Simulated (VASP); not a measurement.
Data:

```
AsB
1.0
    0.00000     2.40822     2.40822
    2.40822     0.00000     2.40822
    2.40822     2.40822     0.00000
B As
1 1
Cartesian
  0.00000   0.00000   0.00000
  1.20411   1.20411   1.20411
```

Calculation: PBE GGA, VASP's PBE PAW potentials (set 64) (plane waves; VASP). Run with 600 eV cut-off, 12×12×12 Γ-centred mesh, Gaussian smearing of 0.050 eV, potentials B As.

Each row applies one change to this cell, which was relaxed at other settings and keeps the small stress of the first row; at a fixed cut-off the stress holds a Pulay part, so it need not integrate to ΔE exactly. Stress is in GPa, positive when the cell is compressed; gaps are those on the k-mesh, and 0.00 means metallic.

| change | ΔE (meV/atom) | σxx | σyy | σzz | largest shear component, with its sign (GPa) | gap (eV) |
|---|---|---|---|---|---|---|
| none | 0.0 | 0.00 | 0.00 | 0.00 | 0.00 | 1.21 |
| shear strain γ_xy = +0.5 % with the ions relaxed | 0.2 | 0.00 | 0.00 | 0.00 | -0.72 | 1.19 |
| shear strain γ_xy = -0.5 % with the ions relaxed | 0.2 | 0.00 | 0.00 | 0.00 | 0.72 | 1.19 |
| shear strain γ_xy = +1.0 % with the ions relaxed | 0.6 | 0.01 | 0.01 | 0.00 | -1.44 | 1.16 |
| shear strain γ_xy = -1.0 % with the ions relaxed | 0.6 | 0.01 | 0.01 | 0.00 | 1.44 | 1.16 |
| shear strain γ_xy = +1.5 % with the ions relaxed | 1.4 | 0.03 | 0.03 | -0.01 | -2.17 | 1.13 |
| shear strain γ_xy = -1.5 % with the ions relaxed | 1.4 | 0.03 | 0.03 | -0.01 | 2.17 | 1.13 |
| shear strain γ_xy = +2.0 % with the ions relaxed | 2.5 | 0.06 | 0.06 | -0.01 | -2.89 | 1.09 |
| shear strain γ_xy = -2.0 % with the ions relaxed | 2.5 | 0.06 | 0.06 | -0.01 | 2.89 | 1.09 |
| shear strain γ_xy = +2.5 % with the ions relaxed | 3.9 | 0.10 | 0.10 | -0.01 | -3.61 | 1.05 |
| shear strain γ_xy = -2.5 % with the ions relaxed | 3.9 | 0.10 | 0.10 | -0.01 | 3.61 | 1.05 |
| shear strain γ_xy = +3.0 % with the ions relaxed | 5.7 | 0.15 | 0.15 | -0.01 | -4.33 | 1.01 |
| shear strain γ_xy = -3.0 % with the ions relaxed | 5.7 | 0.15 | 0.15 | -0.01 | 4.33 | 1.01 |

Failed runs are left out, and for metals the shear rows, which the mesh's noise covers.

The compound is BAs in the zinc blende structure.
